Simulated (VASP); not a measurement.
Output of a VASP run:

OSZICAR:
```
       N       E                     dE             d eps       ncg     rms          rms(c)
DAV:   1     0.128072371037E+02    0.12807E+02   -0.96182E+03  2070   0.917E+02
DAV:   2    -0.693793571149E+02   -0.82187E+02   -0.76495E+02  2663   0.128E+02
DAV:   3    -0.737063741452E+02   -0.43270E+01   -0.42316E+01  2711   0.273E+01
DAV:   4    -0.737878343031E+02   -0.81460E-01   -0.81699E-01  2526   0.440E+00
DAV:   5    -0.737900608744E+02   -0.22266E-02   -0.22353E-02  2736   0.705E-01    0.813E+00
DAV:   6    -0.706559239877E+02    0.31341E+01   -0.34365E+00  2224   0.667E+00    0.530E+00
DAV:   7    -0.692895778640E+02    0.13663E+01   -0.10153E+00  2546   0.525E+00    0.280E+00
DAV:   8    -0.698014414533E+02   -0.51186E+00   -0.10906E+00  2309   0.520E+00    0.135E+00
DAV:   9    -0.696441831339E+02    0.15726E+00   -0.29461E-01  2231   0.287E+00    0.350E-01
DAV:  10    -0.696568780592E+02   -0.12695E-01   -0.23680E-02  2505   0.869E-01    0.188E-01
DAV:  11    -0.696594700410E+02   -0.25920E-02   -0.20595E-02  2322   0.747E-01    0.610E-02
DAV:  12    -0.696591949028E+02    0.27514E-03   -0.20896E-03  2630   0.294E-01    0.880E-02
DAV:  13    -0.696593744417E+02   -0.17954E-03   -0.13041E-04  2490   0.888E-02    0.357E-02
DAV:  14    -0.696602188429E+02   -0.84440E-03   -0.16939E-03  2273   0.258E-01    0.222E-02
DAV:  15    -0.696603488583E+02   -0.13002E-03   -0.35652E-04  2371   0.119E-01    0.674E-03
DAV:  16    -0.696603085854E+02    0.40273E-04   -0.17892E-05  2644   0.336E-02    0.376E-03
DAV:  17    -0.696603125660E+02   -0.39806E-05   -0.66101E-06  2497   0.147E-02    0.150E-03
DAV:  18    -0.696602966175E+02    0.15949E-04   -0.46340E-06  2497   0.149E-02    0.965E-04
DAV:  19    -0.696602972648E+02   -0.64726E-06   -0.50391E-07  2476   0.577E-03    0.559E-04
DAV:  20    -0.696602971934E+02    0.71345E-07   -0.16351E-07  1588   0.364E-03
   1 F= -.69660297E+02 E0= -.69660297E+02  d E =0.000000E+00
       N       E                     dE             ncg
       N       E                     dE             ncg
```

**OUTCAR**
```
------------------------ aborting loop because EDIFF is reached ----------------------------------------
  FORCE on cell =-STRESS in cart. coord.  units (eV):
  Direction    XX          YY          ZZ          XY          YZ          ZX
  --------------------------------------------------------------------------------------
  Total       -0.0664953      0.3082774      0.1521938      0.0000000      0.0000000      0.0000000
  in kB       -0.4569687      2.1185412      1.0459047      0.0000000      0.0000000      0.0000000
  external PRESSURE =       0.9024924 kB  Pullay stress =       0.0000000 kB
  volume of cell :      233.14
      direct lattice vectors                 reciprocal lattice vectors
     6.992734594  0.000000000  0.000000000     0.143005571  0.000000000  0.000000000
     0.000000000  4.180043376  0.000000000     0.000000000  0.239231967  0.000000000
     0.000000000  0.000000000  7.976042675     0.000000000  0.000000000  0.125375458
 POSITION                                       TOTAL-FORCE (eV/Angst)
 -----------------------------------------------------------------------------------
      5.26874      1.04501      4.98389        -0.006539     -0.000000     -0.014411
      1.77237      1.04501      6.98017        -0.006539     -0.000000      0.014411
      1.72400      3.13503      2.99215         0.006539      0.000000      0.014411
      5.22037      3.13503      0.99587         0.006539     -0.000000     -0.014411
      4.47437      1.04501      7.48890         0.009532     -0.000000      0.002021
      0.97801      1.04501      4.47516         0.009532     -0.000000     -0.002021
      2.51836      3.13503      0.48714        -0.009532      0.000000     -0.002021
      6.01473      3.13503      3.50088        -0.009532      0.000000      0.002021
      3.72275      1.04501      2.66852        -0.000774     -0.000000     -0.000996
      0.22638      1.04501      1.31950        -0.000774     -0.000000      0.000996
      3.26999      3.13503      5.30752         0.000774      0.000000      0.000996
      6.76636      3.13503      6.65654         0.000774     -0.000000     -0.000996
 -----------------------------------------------------------------------------------
    total drift:                               -0.000000     -0.000000     -0.000000
  FREE ENERGIE OF THE ION-ELECTRON SYSTEM (eV)
  ---------------------------------------------------
  free  energy   TOTEN  =       -69.6602971934 eV

  energy  without entropy=      -69.6602971934  energy(sigma->0) =      -69.66029719

 total charge

# of ion       s       p       d       tot
------------------------------------------
    1        0.764   0.954   0.000   1.719
    2        0.764   0.954   0.000   1.719
    3        0.764   0.954   0.000   1.719
    4        0.764   0.954   0.000   1.719
    5        0.178   0.165   0.029   0.371
    6        0.178   0.165   0.029   0.371
    7        0.178   0.165   0.029   0.371
    8        0.178   0.165   0.029   0.371
    9        0.156   0.118   0.021   0.295
   10        0.156   0.118   0.021   0.295
   11        0.156   0.118   0.021   0.295
   12        0.156   0.118   0.021   0.295
--------------------------------------------------
tot          4.391   4.949   0.200   9.540
```
(Selected blocks of OUTCAR.)

### POSCAR
```
Mg2Si
1
    6.9927345942     0.0000000000     0.0000000000
    0.0000000000     4.1800433755     0.0000000000
    0.0000000000     0.0000000000     7.9760426755
Si Mg
4 8
Direct
  0.7534587120   0.2500000000   0.6248575323
  0.2534587120   0.2500000000   0.8751424677
  0.2465412880   0.7500000000   0.3751424677
  0.7465412880   0.7500000000   0.1248575323
  0.6398604399   0.2500000000   0.9389245093
  0.1398604399   0.2500000000   0.5610754907
  0.3601395601   0.7500000000   0.0610754907
  0.8601395601   0.7500000000   0.4389245093
  0.5323734089   0.2500000000   0.3345672572
  0.0323734089   0.2500000000   0.1654327428
  0.4676265911   0.7500000000   0.6654327428
  0.9676265911   0.7500000000   0.8345672572
```

Reconstruct the remaining input files.

Several could match; the one computed here: the input of the run itself, r2SCAN meta-GGA, plane waves, VASP's PBE PAW potentials (set 64).

File KPOINTS_OPT:
```
k-points along high-symmetry lines
5
Line-mode
Reciprocal
  0.000000   0.000000   0.000000 ! GAMMA
  0.500000   0.000000   0.000000 ! X

  0.500000   0.000000   0.000000 ! X
  0.500000   0.500000   0.000000 ! S

  0.500000   0.500000   0.000000 ! S
  0.000000   0.500000   0.000000 ! Y

  0.000000   0.500000   0.000000 ! Y
  0.000000   0.000000   0.000000 ! GAMMA

  0.000000   0.000000   0.000000 ! GAMMA
  0.000000   0.000000   0.500000 ! Z

  0.000000   0.000000   0.500000 ! Z
  0.500000   0.000000   0.500000 ! U

  0.500000   0.000000   0.500000 ! U
  0.500000   0.500000   0.500000 ! R

  0.500000   0.500000   0.500000 ! R
  0.000000   0.500000   0.500000 ! T

  0.000000   0.500000   0.500000 ! T
  0.000000   0.000000   0.500000 ! Z

  0.500000   0.000000   0.000000 ! X
  0.500000   0.000000   0.500000 ! U

  0.000000   0.500000   0.000000 ! Y
  0.000000   0.500000   0.500000 ! T

  0.500000   0.500000   0.000000 ! S
  0.500000   0.500000   0.500000 ! R
```

**INCAR**
```
ALGO=Normal
EDIFF=1E-7
ENCUT=400
ISIF=2
ISMEAR=-5
LASPH=.TRUE.
LCHARG=.FALSE.
LEFG=.TRUE.
LMIXTAU=.TRUE.
LORBIT=11
LREAL=.FALSE.
LWAVE=.FALSE.
METAGGA=R2SCAN
NEDOS=601
NELM=100
PREC=Accurate
SYSTEM=Mg2Si
```

KPOINTS:
```
Automatic
0
gamma
5 8 5
```

POTCAR, in this order: Si Mg (PBE.64 set). Program: vasp_std.

For a metal the tetrahedron method with Blöchl corrections gives inexact stress and forces.

The structure was generated: Mg2Si was put into the cotunnite type (Pnma), which need not be its known phase. It was relaxed first, which changed the volume by -23 %.
